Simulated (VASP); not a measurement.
An input for Quantum ESPRESSO's pw.x (written as the equivalent of a VASP run, and not itself run):

```
&CONTROL
  calculation = 'scf'
  pseudo_dir = './pseudo'
  outdir = './out'
  tprnfor = .true.
  tstress = .true.
/
&SYSTEM
  ibrav = 0
  nat = 1
  ntyp = 1
  ecutwfc = 80
  occupations = 'smearing'
  smearing = 'methfessel-paxton'
  degauss = 0.00735
  input_dft = 'pbe'
/
&ELECTRONS
  conv_thr = 7.3e-09
  electron_maxstep = 100
/
ATOMIC_SPECIES
  Mo 95.950 Mo.upf
CELL_PARAMETERS angstrom
    -1.5800014    1.5839514    1.5839514
     1.5800014   -1.5760514    1.5760514
     1.5800014    1.5760514   -1.5760514
ATOMIC_POSITIONS crystal
  Mo   0.0000000  0.0000000  0.0000000
K_POINTS automatic
  16 16 16 0 0 0
```

Question: Translate this input to VASP (INCAR, KPOINTS, POSCAR, choice of POTCAR).

Answer: One answer among several that fit: 
KPOINTS:
```
Automatic mesh
0
Gamma
 16 16 16
0 0 0
```

File POSCAR:
```
Mo
1
   -1.5800013705     1.5839513739     1.5839513739
    1.5800013705    -1.5760513671     1.5760513671
    1.5800013705     1.5760513671    -1.5760513671
Mo
1
Direct
  0.0000000000   0.0000000000   0.0000000000
```

**INCAR**
```
ALGO=Normal
EDIFF=1E-7
ENCUT=480
GGA=PE
ISIF=2
ISMEAR=1
LASPH=T
LCHARG=F
LMAXMIX=4
LREAL=F
LWAVE=F
NELM=100
PREC=Accurate
SIGMA=0.1
SYSTEM=Mo
```

POTCAR, in this order: Mo_sv (PBE.64 set). Program: vasp_std.

Limits of the translation: the potentials are each code's own (VASP's PAW set, PseudoDojo norm-conserving files in pw.x), so ENCUT and ecutwfc are chosen apart and not converted; conv_thr bounds pw.x's estimated SCF error, while EDIFF bounds the energy change between steps.

The compound is Mo in the bcc structure. This cell was strained or had an atom moved on purpose.
